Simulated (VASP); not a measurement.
Input:

```xyz
1
Lattice="0.0000 2.0300 2.0300 2.0300 0.0000 2.0300 2.0300 2.0300 0.0000" Properties=species:S:1:pos:R:3 pbc="T T T"
Ti     0.0000     0.0000     0.0000
```

Method: SCAN meta-GGA, VASP's PBE PAW potentials (set 64) (plane waves; VASP). Numerical set-up: 400 eV cut-off, 14×14×14 Γ-centred mesh, first-order Methfessel-Paxton smearing of 0.10 eV, potentials Ti_sv.

Energy and stress use the plane-wave basis of the starting cell.

Q: The ions, cell shape and volume are relaxed. Give the cell that the relaxation ends in.

A: 
```xyz
1
Lattice="0.0000 2.0533 2.0533 2.0533 0.0000 2.0533 2.0533 2.0533 0.0000" Properties=species:S:1:pos:R:3 pbc="T T T"
Ti     4.1066     2.0533     2.0533
```
Space group Fm-3m (225), at a tolerance of 0.03 Å.

Q: How do energy and volume change from the first to the last step?

A: The energy (σ→0) changes by -3.8 meV/atom and the volume by +3.5 %, in 4 ionic steps.

```
step  E(σ→0) (eV)  max force (eV/Å)  pressure (GPa)  volume (Å³)
----  -----------  ----------------  --------------  -----------
1        -15.9545             0.000            3.53        16.73
2        -15.9543             0.000           -2.09        17.64
3        -15.9586             0.000            1.30        17.12
4        -15.9583             0.000            0.04        17.31
```

The structure comes from a measured Ti entry (Fm-3m) of the Crystallography Open Database, whose conditions weren't checked. This run relaxes it. Symmetry was kept, so distortions that lower it aren't found.
